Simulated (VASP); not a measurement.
Calculation: PBE GGA, VASP's PBE PAW potentials (set 64) (plane waves; VASP).

A VASP calculation is set up with these files.

File POSCAR:
```
Sn28Se26
1
    0.0000000000     9.0755871008     9.0755871008
    9.0755871008     0.0000000000     9.0755871008
    9.0755871008     9.0755871008     0.0000000000
Sn Se
28 26
Direct
  0.0000000000   0.0000000000   0.0000000000
  0.0000000000   0.0000000000   0.3333330000
  0.0000000000   0.0000000000   0.6666670000
  0.0000000000   0.3333330000   0.0000000000
  0.0000000000   0.3333330000   0.3333330000
  0.0000000000   0.3333330000   0.6666670000
  0.0000000000   0.6666670000   0.0000000000
  0.0000000000   0.6666670000   0.3333330000
  0.0000000000   0.6666670000   0.6666670000
  0.3333330000   0.0000000000   0.0000000000
  0.3333330000   0.0000000000   0.3333330000
  0.3333330000   0.0000000000   0.6666670000
  0.3333330000   0.3333330000   0.0000000000
  0.3333330000   0.3333330000   0.3333330000
  0.4991400000   0.4984400000   0.5005470000
  0.3313740000   0.3321880000   0.6645090000
  0.3333330000   0.6666670000   0.0000000000
  0.3323730000   0.6651340000   0.3319060000
  0.3318970000   0.6698490000   0.6635830000
  0.6666670000   0.0000000000   0.0000000000
  0.6666670000   0.0000000000   0.3333330000
  0.6666670000   0.0000000000   0.6666670000
  0.6666670000   0.3333330000   0.0000000000
  0.6685580000   0.3358680000   0.3357410000
  0.6652610000   0.3349540000   0.6675230000
  0.6666670000   0.6666670000   0.0000000000
  0.6665640000   0.6697810000   0.3351450000
  0.6666670000   0.6666670000   0.6666670000
  0.1666670000   0.1666670000   0.1666670000
  0.1666670000   0.1666670000   0.5000000000
  0.1666670000   0.1666670000   0.8333330000
  0.1666670000   0.5000000000   0.1666670000
  0.1666670000   0.5000000000   0.5000000000
  0.1666670000   0.5000000000   0.8333330000
  0.1666670000   0.8333330000   0.1666670000
  0.1666670000   0.8333330000   0.5000000000
  0.1666670000   0.8333330000   0.8333330000
  0.5000000000   0.1666670000   0.1666670000
  0.5000000000   0.1666670000   0.5000000000
  0.5000000000   0.1666670000   0.8333330000
  0.5000000000   0.5000000000   0.1666670000
  0.5000000000   0.5000000000   0.8333330000
  0.5000000000   0.8333330000   0.1666670000
  0.5000000000   0.8333330000   0.5000000000
  0.5000000000   0.8333330000   0.8333330000
  0.8333330000   0.1666670000   0.1666670000
  0.8333330000   0.1666670000   0.5000000000
  0.8333330000   0.1666670000   0.8333330000
  0.8333330000   0.5000000000   0.1666670000
  0.8333330000   0.5000000000   0.5000000000
  0.8333330000   0.5000000000   0.8333330000
  0.8333330000   0.8333330000   0.1666670000
  0.8333330000   0.8333330000   0.5000000000
  0.8333330000   0.8333330000   0.8333330000
```

KPOINTS:
```
Automatic mesh
0
Gamma
1 1 1
0 0 0
```

### INCAR
```
SYSTEM=Sn28Se26
PREC=Normal; ENCUT=400; LREAL=Auto
LASPH=.TRUE.; ISYM=0
EDIFF=1E-5; NELM=100; NELMIN=4
ALGO=Fast; LMAXMIX=4
ISMEAR=0; SIGMA=0.05
GGA=PE
IBRION=2; NSW=60; ISIF=2
EDIFFG=-0.03
LWAVE=.FALSE.; LCHARG=.FALSE.
```

POTCAR, in this order: Sn Se (PBE.64 set). Program: vasp_gam.

The run wrote:

OSZICAR:
```
...
RMM:   9    -0.225358220939E+03    0.52153E-01   -0.42369E-01   343   0.102E+00    0.291E-01
RMM:  10    -0.225370027617E+03   -0.11807E-01   -0.12272E-01   393   0.384E-01    0.355E-01
RMM:  11    -0.225365912513E+03    0.41151E-02   -0.12944E-02   343   0.172E-01    0.213E-01
RMM:  12    -0.225366146617E+03   -0.23410E-03   -0.22196E-02   330   0.174E-01    0.109E-01
RMM:  13    -0.225365879801E+03    0.26682E-03   -0.26908E-03   356   0.806E-02    0.832E-02
RMM:  14    -0.225365447185E+03    0.43262E-03   -0.94564E-04   334   0.434E-02    0.301E-02
RMM:  15    -0.225365450765E+03   -0.35804E-05   -0.57278E-04   374   0.266E-02    0.728E-03
RMM:  16    -0.225365456220E+03   -0.54542E-05   -0.60412E-05   267   0.107E-02
   1 F= -.22536546E+03 E0= -.22535869E+03  d E =-.225365E+03
       N       E                     dE             d eps       ncg     rms          rms(c)
DAV:   1    -0.225419193147E+03   -0.53742E-01   -0.17558E+00   384   0.234E+00    0.603E-01
RMM:   2    -0.225429900312E+03   -0.10707E-01   -0.13589E-01   324   0.647E-01    0.102E-01
RMM:   3    -0.225432368103E+03   -0.24678E-02   -0.25256E-02   378   0.272E-01    0.131E-01
RMM:   4    -0.225432330059E+03    0.38044E-04   -0.30442E-03   343   0.921E-02    0.809E-02
RMM:   5    -0.225432316844E+03    0.13214E-04   -0.13557E-03   328   0.559E-02    0.211E-02
RMM:   6    -0.225432312986E+03    0.38584E-05   -0.20522E-04   337   0.232E-02    0.158E-02
RMM:   7    -0.225432303503E+03    0.94826E-05   -0.16112E-04   302   0.151E-02    0.520E-03
RMM:   8    -0.225432304793E+03   -0.12899E-05   -0.24018E-05   212   0.723E-03
   2 F= -.22543230E+03 E0= -.22542933E+03  d E =-.668486E-01
       N       E                     dE             d eps       ncg     rms          rms(c)
DAV:   1    -0.225450234413E+03   -0.17931E-01   -0.86093E+00   344   0.513E+00    0.130E+00
RMM:   2    -0.225500747356E+03   -0.50513E-01   -0.62835E-01   324   0.140E+00    0.227E-01
RMM:   3    -0.225511428024E+03   -0.10681E-01   -0.10980E-01   372   0.580E-01    0.288E-01
RMM:   4    -0.225511458919E+03   -0.30895E-04   -0.15297E-02   348   0.203E-01    0.200E-01
RMM:   5    -0.225511434187E+03    0.24732E-04   -0.69853E-03   327   0.124E-01    0.506E-02
RMM:   6    -0.225511341216E+03    0.92971E-04   -0.92529E-04   346   0.498E-02    0.379E-02
RMM:   7    -0.225511277143E+03    0.64073E-04   -0.10290E-03   328   0.366E-02    0.171E-02
RMM:   8    -0.225511281370E+03   -0.42269E-05   -0.15781E-04   312   0.175E-02    0.769E-03
RMM:   9    -0.225511283008E+03   -0.16381E-05   -0.30594E-05   224   0.698E-03
   3 F= -.22551128E+03 E0= -.22551100E+03  d E =-.145827E+00
       N       E                     dE             d eps       ncg     rms          rms(c)
DAV:   1    -0.225509283533E+03    0.19978E-02   -0.11604E+00   368   0.187E+00    0.455E-01
RMM:   2    -0.225515903780E+03   -0.66202E-02   -0.81720E-02   324   0.507E-01    0.785E-02
RMM:   3    -0.225517292288E+03   -0.13885E-02   -0.14350E-02   373   0.210E-01    0.101E-01
RMM:   4    -0.225517294798E+03   -0.25099E-05   -0.19211E-03   346   0.729E-02    0.671E-02
RMM:   5    -0.225517296030E+03   -0.12317E-05   -0.85126E-04   328   0.435E-02    0.169E-02
RMM:   6    -0.225517286065E+03    0.99641E-05   -0.11505E-04   304   0.176E-02    0.127E-02
RMM:   7    -0.225517280309E+03    0.57561E-05   -0.13187E-04   289   0.131E-02    0.559E-03
RMM:   8    -0.225517280226E+03    0.83601E-07   -0.18164E-05   202   0.646E-03
   4 F= -.22551728E+03 E0= -.22551717E+03  d E =-.151824E+00
       N       E                     dE             d eps       ncg     rms          rms(c)
DAV:   1    -0.225525634716E+03   -0.83544E-02   -0.56134E-01   344   0.131E+00    0.327E-01
RMM:   2    -0.225528790822E+03   -0.31561E-02   -0.42178E-02   331   0.364E-01    0.588E-02
RMM:   3    -0.225529630124E+03   -0.83930E-03   -0.86251E-03   380   0.150E-01    0.854E-02
RMM:   4    -0.225529594626E+03    0.35498E-04   -0.76481E-04   341   0.487E-02    0.603E-02
RMM:   5    -0.225529583815E+03    0.10810E-04   -0.76182E-04   326   0.367E-02    0.172E-02
RMM:   6    -0.225529574122E+03    0.96940E-05   -0.79473E-05   267   0.150E-02
   5 F= -.22552957E+03 E0= -.22552952E+03  d E =-.122939E-01
       N       E                     dE             d eps       ncg     rms          rms(c)
DAV:   1    -0.225513882396E+03    0.15701E-01   -0.29183E+00   344   0.297E+00    0.761E-01
RMM:   2    -0.225530118221E+03   -0.16236E-01   -0.22257E-01   331   0.830E-01    0.138E-01
RMM:   3    -0.225534708830E+03   -0.45906E-02   -0.46978E-02   379   0.344E-01    0.193E-01
RMM:   4    -0.225534538400E+03    0.17043E-03   -0.42658E-03   344   0.114E-01    0.142E-01
RMM:   5    -0.225534463342E+03    0.75057E-04   -0.42483E-03   327   0.852E-02    0.406E-02
RMM:   6    -0.225534423510E+03    0.39833E-04   -0.46815E-04   336   0.353E-02    0.368E-02
RMM:   7    -0.225534318251E+03    0.10526E-03   -0.12488E-04   292   0.146E-02    0.239E-02
RMM:   8    -0.225534285099E+03    0.33152E-04   -0.39036E-04   341   0.178E-02    0.768E-03
RMM:   9    -0.225534287439E+03   -0.23401E-05   -0.35153E-05   229   0.881E-03
   6 F= -.22553429E+03 E0= -.22553427E+03  d E =-.170072E-01
       N       E                     dE             d eps       ncg     rms          rms(c)
DAV:   1    -0.225533862055E+03    0.42304E-03   -0.37712E-01   344   0.106E+00    0.258E-01
RMM:   2    -0.225535958588E+03   -0.20965E-02   -0.28045E-02   329   0.297E-01    0.488E-02
RMM:   3    -0.225536522390E+03   -0.56380E-03   -0.58440E-03   377   0.123E-01    0.689E-02
RMM:   4    -0.225536495976E+03    0.26414E-04   -0.53247E-04   339   0.408E-02    0.483E-02
RMM:   5    -0.225536493716E+03    0.22593E-05   -0.49195E-04   323   0.296E-02    0.143E-02
RMM:   6    -0.225536478317E+03    0.15399E-04   -0.41208E-05   240   0.119E-02    0.102E-02
RMM:   7    -0.225536468903E+03    0.94142E-05   -0.56721E-05   258   0.785E-03
   7 F= -.22553647E+03 E0= -.22553645E+03  d E =-.191887E-01
       N       E                     dE             d eps       ncg     rms          rms(c)
DAV:   1    -0.225537966116E+03   -0.14878E-02   -0.34163E-01   344   0.100E+00    0.248E-01
RMM:   2    -0.225539940923E+03   -0.19748E-02   -0.22939E-02   325   0.262E-01    0.367E-02
RMM:   3    -0.225540379976E+03   -0.43905E-03   -0.42149E-03   366   0.109E-01    0.653E-02
RMM:   4    -0.225540391364E+03   -0.11388E-04   -0.51031E-04   338   0.374E-02    0.506E-02
RMM:   5    -0.225540371902E+03    0.19462E-04   -0.22254E-04   312   0.212E-02    0.129E-02
RMM:   6    -0.225540375786E+03   -0.38836E-05   -0.36985E-05   223   0.931E-03
   8 F= -.22554038E+03 E0= -.22554036E+03  d E =-.390688E-02
       N       E                     dE             d eps       ncg     rms          rms(c)
DAV:   1    -0.225537914276E+03    0.24576E-02   -0.54181E-01   344   0.126E+00    0.312E-01
RMM:   2    -0.225541087727E+03   -0.31735E-02   -0.36839E-02   325   0.332E-01    0.475E-02
RMM:   3    -0.225541808195E+03   -0.72047E-03   -0.69036E-03   367   0.138E-01    0.846E-02
RMM:   4    -0.225541828723E+03   -0.20529E-04   -0.84343E-04   348   0.475E-02    0.670E-02
RMM:   5    -0.225541793540E+03    0.35184E-04   -0.38660E-04   319   0.275E-02    0.181E-02
RMM:   6    -0.225541802905E+03   -0.93649E-05   -0.72018E-05   256   0.125E-02
   9 F= -.22554180E+03 E0= -.22554179E+03  d E =-.533400E-02
       N       E                     dE             d eps       ncg     rms          rms(c)
DAV:   1    -0.225541804121E+03   -0.10581E-04   -0.36939E-03   392   0.104E-01    0.267E-02
RMM:   2    -0.225541821154E+03   -0.17033E-04   -0.19788E-04   300   0.251E-02    0.395E-03
RMM:   3    -0.225541823874E+03   -0.27204E-05   -0.27833E-05   220   0.102E-02    0.377E-03
RMM:   4    -0.225541824030E+03   -0.15588E-06   -0.40103E-06   166   0.385E-03
  10 F= -.22554182E+03 E0= -.22554181E+03  d E =-.535513E-02
```

**OUTCAR**
```
------------------------ aborting loop because EDIFF is reached ----------------------------------------
  FORCE on cell =-STRESS in cart. coord.  units (eV):
  Direction    XX          YY          ZZ          XY          YZ          ZX
  --------------------------------------------------------------------------------------
  Total      -15.9962170    -15.9872439    -15.9818380      0.0058430      0.0048150      0.0049668
  in kB      -17.1424814    -17.1328653    -17.1270720      0.0062618      0.0051600      0.0053227
  external PRESSURE =     -17.1341396 kB  Pullay stress =       0.0000000 kB
  volume of cell :     1495.04
      direct lattice vectors                 reciprocal lattice vectors
     0.000000000  9.075587101  9.075587101    -0.055092855  0.055092855  0.055092855
     9.075587101  0.000000000  9.075587101     0.055092855 -0.055092855  0.055092855
     9.075587101  9.075587101  0.000000000     0.055092855  0.055092855 -0.055092855
 POSITION                                       TOTAL-FORCE (eV/Angst)
 -----------------------------------------------------------------------------------
      9.07823      9.07351     18.14618        -0.009264     -0.000902      0.008898
      3.00441     12.07049      9.07556         0.010467      0.016960      0.007037
     15.14958      6.07650      9.07694        -0.010000     -0.015279     -0.001451
      3.00773      9.07371     12.08056         0.010455     -0.000785      0.013660
      6.06831     12.08963     12.09014        -0.002523      0.001342      0.005198
      9.07622     15.14899     12.07148         0.001931     -0.012701      0.015742
     15.14856      9.07585      6.08007        -0.009208     -0.004044     -0.012813
      9.07612     12.06895     15.14973        -0.002291      0.018161     -0.013514
     12.08581      6.05995      6.06502         0.003755     -0.005220     -0.004397
      0.00329      3.00158      3.00113         0.000107      0.005901      0.011664
     12.08797      6.06110     12.08663         0.003440     -0.005476      0.007303
      6.08178      9.07737      3.00706        -0.013542     -0.000815      0.010471
     12.08648     12.08062      6.06679         0.005951      0.002769     -0.005129
      6.06017      6.06445      6.06582        -0.002610     -0.006465     -0.002877
      9.08228      9.07120      9.07111        -0.027428      0.007906      0.008947
      9.07183      9.06559      6.07989         0.006184      0.005168      0.004669
      6.07703      3.00331      9.07734        -0.013144      0.006910      0.002818
      9.06884      6.07763      9.07033         0.007736      0.006115      0.005039
     12.07290      9.06462      9.08110         0.001200      0.009060     -0.002138
      9.07309     15.14352      6.07059         0.002340     -0.013074     -0.012598
      3.00121      9.07286      6.08011         0.013518     -0.005638     -0.016031
      6.06441     12.08519      6.06707        -0.000119      0.005366     -0.005006
     12.07653     15.14476      9.07543         0.012767     -0.013666      0.000889
      6.08431      9.08377      9.09047         0.019853     -0.010981     -0.011571
      9.08355     12.06518      9.07231        -0.006093     -0.010682      0.002134
      6.06644      6.06645     12.08737        -0.003412     -0.006093      0.007499
      9.08802      9.07555     12.06774        -0.011049     -0.003858     -0.012659
     12.09106     12.08629     12.08871         0.005688      0.001258      0.000573
      3.01029      3.01304      3.01330         0.006900      0.007723      0.002168
      6.06149      6.06287      3.01246        -0.002775     -0.001081      0.003075
      9.07646      9.07606      2.92792        -0.003074      0.003281     -0.004150
      6.06124      3.01353      6.06243         0.000530      0.005666     -0.006388
      9.07455      6.05800      6.05966         0.002373     -0.004315     -0.013238
     12.09144      9.07480      6.05751         0.011764      0.004954     -0.005392
      9.07384      2.93071      9.07721         0.006649      0.002052     -0.006183
     12.09024      6.05650      9.07533         0.010235     -0.002018     -0.000388
     15.21987      9.07462      9.07341        -0.000177      0.008611      0.007865
      3.01193      6.06301      6.06212         0.005177     -0.001650     -0.005642
      6.05739      9.07622      6.05974        -0.006158     -0.000263     -0.009170
      9.07474     12.09199      6.05787         0.001085      0.012001     -0.006948
      6.05601      6.06085      9.07514        -0.004612     -0.009891     -0.003276
     12.09482     12.09073      9.07557         0.002897      0.011540      0.000078
      9.07539      6.05989     12.09309        -0.000324     -0.011881      0.004255
     12.09376      9.07595     12.09194         0.005979      0.001431      0.009300
     15.13795     12.08897     12.08765        -0.007051      0.005070      0.006599
      2.93071      9.07733      9.07607         0.019677     -0.005194     -0.005838
      6.06212     12.09500      9.07567        -0.017024      0.003781     -0.000582
      9.07673     15.21890      9.07519        -0.006392     -0.009943      0.001027
      6.06168      9.07733     12.09524        -0.012415      0.005752      0.003974
      9.07555     12.09243     12.09133        -0.000912      0.010147      0.012503
     12.08902     15.14016     12.08804         0.003733     -0.003381      0.005458
      9.07619      9.07711     15.21386        -0.003381     -0.003147      0.007419
     12.08818     12.09059     15.13720        -0.000710      0.005123     -0.005287
     15.13968     15.13871     15.13661        -0.006702     -0.005605     -0.003595
 -----------------------------------------------------------------------------------
    total drift:                                0.009129     -0.000819      0.002034
  FREE ENERGIE OF THE ION-ELECTRON SYSTEM (eV)
  ---------------------------------------------------
  free  energy   TOTEN  =      -225.5418240303 eV

  energy  without entropy=     -225.5417979804  energy(sigma->0) =     -225.54181101

 reached required accuracy - stopping structural energy minimisation
```
(Selected blocks of OUTCAR.)

CONTCAR:
```
Sn28Se26
   1.00000000000000
     0.0000000000000000    9.0755871008000000    9.0755871008000000
     9.0755871008000000    0.0000000000000000    9.0755871008000000
     9.0755871008000000    9.0755871008000000    0.0000000000000000
  Sn              Se
    28    26
Direct
     0.9994643606128032    0.9999848698911317    0.0003062644530720
     0.9994749872791027    0.0005221215048853    0.3305207313832242
     0.0002124630405057    0.9999370232639269    0.6693306724091158
     0.9997452058580533    0.3313601325943051    0.0000484916850073
     0.9978120538952557    0.3343491068971644    0.3342918958823751
     0.9996185848144630    0.3304864683405586    0.6695835600895148
     0.0004061388310334    0.6695310670111834    0.9996232813192919
     0.9995250857608655    0.6697583216692738    0.3303007605013334
     0.0021573025557833    0.6661214108194955    0.6655624263678787
     0.3305253638826207    0.0001562220748206    0.0002062925648251
     0.3338493050414651    0.9979240476442442    0.3339972011587675
     0.3307028807751444    0.0006321131346769    0.6694932959670332
     0.3339140512474969    0.3345595128754962    0.9971981689299789
     0.3344194335421118    0.3339473001204195    0.3337964949951389
     0.4991426082832670    0.5003637464026768    0.5003742644864250
     0.3346152011992044    0.3353021785444707    0.6642834164876406
     0.3307561680997372    0.6694369704376980    0.0001651343338616
     0.3349161821396724    0.6645045976739097    0.3347517651640543
     0.3345691001315361    0.6660380709475751    0.6642230211509927
     0.6688836188737267    0.0000090365504638    0.9997154297881234
     0.6694748977323888    0.0004658693585532    0.3302246217024790
     0.6659545284115750    0.0025501412600750    0.6656611804991823
     0.6690287495055772    0.3309542218103436    0.9997069330789514
     0.6660689295885409    0.3355707673883151    0.3348330099529101
     0.6640861433043898    0.3355523207633672    0.6653245898006230
     0.6659281599867498    0.6659276279115557    0.0025078969768174
     0.6641590442005926    0.6655334906604278    0.3358366971500696
     0.6657389626542390    0.6662643136513433    0.6659975166844254
     0.1661627117450635    0.1658599791661410    0.1658314644772612
     0.1660408138237024    0.1658889033730105    0.5020002775369979
     0.1612854694332195    0.1613297547746065    0.8387662825355174
     0.1660896416913089    0.5019038228620950    0.1659587307314916
     0.1676535768372900    0.5000345111798461    0.4998515958474703
     0.1675300618271362    0.4999206224917340    0.8323828795647283
     0.1616463161403866    0.8385321283905365    0.1612757237583735
     0.1675698126650681    0.8324014627958469    0.4997698699961164
     0.1613202418207056    0.8384393265516370    0.8385730348095953
     0.5020725674324483    0.1658865296424834    0.1659848502623342
     0.5001637927736986    0.1675327717989201    0.4999054122935654
     0.4999739402721537    0.1675165858758161    0.8323901683713998
     0.5002415437617280    0.4997086549632951    0.1675774814391041
     0.4997736763654416    0.5002245718172407    0.8324519106199937
     0.5001103568496480    0.8323750891611705    0.1676032255304349
     0.4999197569606916    0.8324388448400045    0.5001203020520935
     0.4979663366932232    0.8339202151403707    0.8340652878683715
     0.8386613849239507    0.1613915574839197    0.1615311165973707
     0.8323732467551151    0.1676363183704476    0.5003228966702008
     0.8383678332291531    0.1615879089559168    0.8385378862293209
     0.8325026233002036    0.5002204736831308    0.1676898469177850
     0.8323545854529405    0.4999368021689878    0.5000587213405262
     0.8340606937551980    0.4978684759425930    0.8341689513784469
     0.8382255497974218    0.8381244261611758    0.1619418054302046
     0.8340848446599893    0.8338187692225917    0.4981253679578043
     0.8338661097852010    0.8339724219841316    0.8342038948203766
```

The supercell is sampled at Γ alone, which is coarse: total energies, pressure and levels can be off, energies of defects by several tenths of an eV.

The cell is a supercell with a defect, built from a database entry that may be metastable or hypothetical: Sn_Se. The run is not spin-polarised, so no state with unpaired spins was tried.
